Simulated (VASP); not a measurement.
Input:

```yaml
crystal:
  lattice:
    - [0.00000, 2.19935, 2.19935]
    - [2.19935, 0.00000, 2.19935]
    - [2.19935, 2.19935, 0.00000]
  atoms:
    - { symbol: Nb, position: [0.00000, 0.00000, 0.00000] }
    - { symbol: C, position: [0.50000, 0.50000, 0.50000] }
```

Method: optB88-vdW, VASP's PBE PAW potentials (set 64) (plane waves; VASP). Settings: 520 eV cut-off, 14×14×14 Γ-centred mesh, first-order Methfessel-Paxton smearing of 0.10 eV, potentials Nb_sv C.

### Question
Give the stress tensor in GPa (positive for a compressed cell).

### Answer

```
21.05   0.00   0.00
 0.00  21.05   0.00
 0.00   0.00  21.05
```
The pressure is its mean diagonal, 21.05 GPa.

The compound is NbC in the rock salt structure. This cell is one point of a volume scan, at 0.94 of the reference volume. The electron count is odd and the run is not spin-polarised, which forces a metal.
